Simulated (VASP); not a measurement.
Level of theory: r2SCAN meta-GGA with spin-orbit coupling, VASP's PBE PAW potentials (set 64) (plane waves; VASP).

Input for VASP

POSCAR:
```
Sb
8.0725440
  0.4999999807  -0.2696869432   0.0015762869
  0.4999999807   0.2696869432   0.0015762869
  0.3531398582   0.0000000000   0.4450008160
Sb
2
Direct
  0.2317882386   0.2317882386   0.2317882386
  0.7682117614   0.7682117614   0.7682117614
```

INCAR:
```
SYSTEM=Sb
PREC=Accurate; ENCUT=400; LREAL=F
LASPH=T
EDIFF=1E-6; NELM=100; ALGO=Normal
LMAXMIX=4; LMIXTAU=T
ISMEAR=0; SIGMA=0.05
METAGGA=R2SCAN; GGA_COMPAT=F
MAGMOM=6*0; LSORBIT=T
LWAVE=F; LCHARG=F
```

**KPOINTS_OPT**
```
k-points along high-symmetry lines
7
Line-mode
Reciprocal
  0.000000   0.000000   0.000000 ! GAMMA
 -0.500000  -0.500000  -0.500000 ! T

 -0.500000  -0.500000  -0.500000 ! T
 -0.239794  -0.760206  -0.500000 ! H_2

  0.239793  -0.500000  -0.239793 ! H_0
 -0.000000  -0.500000  -0.000000 ! L

 -0.000000  -0.500000  -0.000000 ! L
  0.000000   0.000000   0.000000 ! GAMMA

  0.000000   0.000000   0.000000 ! GAMMA
  0.369897  -0.369897   0.000000 ! S_0

 -0.000000  -0.630103  -0.369897 ! S_2
  0.000000  -0.500000  -0.500000 ! F

  0.000000  -0.500000  -0.500000 ! F
  0.000000   0.000000   0.000000 ! GAMMA
```

KPOINTS:
```
Automatic mesh
0
Gamma
7 7 7
0 0 0
```

POTCAR, in this order: Sb (PBE.64 set). Program: vasp_ncl.

Problem. What does the run give for the energy per atom (σ→0), band gap (over mesh and band path)?

Solution. 
- energy per atom (σ→0) = -25.768 eV/atom
- band gap (over mesh and band path) = 0.07 eV, between the sampled k-points only. Antimony is a semimetal, and the 7×7×7 mesh and the path can miss its small carrier pockets, so this doesn't show a true gap.

**OSZICAR**
```
...
DAV:  11    -0.515350361546E+02   -0.32209E-03   -0.55939E-04  1644   0.240E-01    0.188E-02
DAV:  12    -0.515351296452E+02   -0.93491E-04   -0.11667E-04  1634   0.107E-01    0.714E-03
DAV:  13    -0.515351494009E+02   -0.19756E-04   -0.18596E-05  1648   0.425E-02    0.132E-03
DAV:  14    -0.515351506487E+02   -0.12478E-05   -0.78507E-07  1070   0.744E-03    0.526E-04
DAV:  15    -0.515351507304E+02   -0.81682E-07   -0.58379E-08   804   0.249E-03
   1 F= -.51535151E+02 E0= -.51535151E+02  d E =-.195739E-06  mag=     0.0000     0.0000    -0.0000
       N       E                     dE             ncg
       N       E                     dE             ncg
```

The compound is Sb in the a7 structure. It was relaxed first.
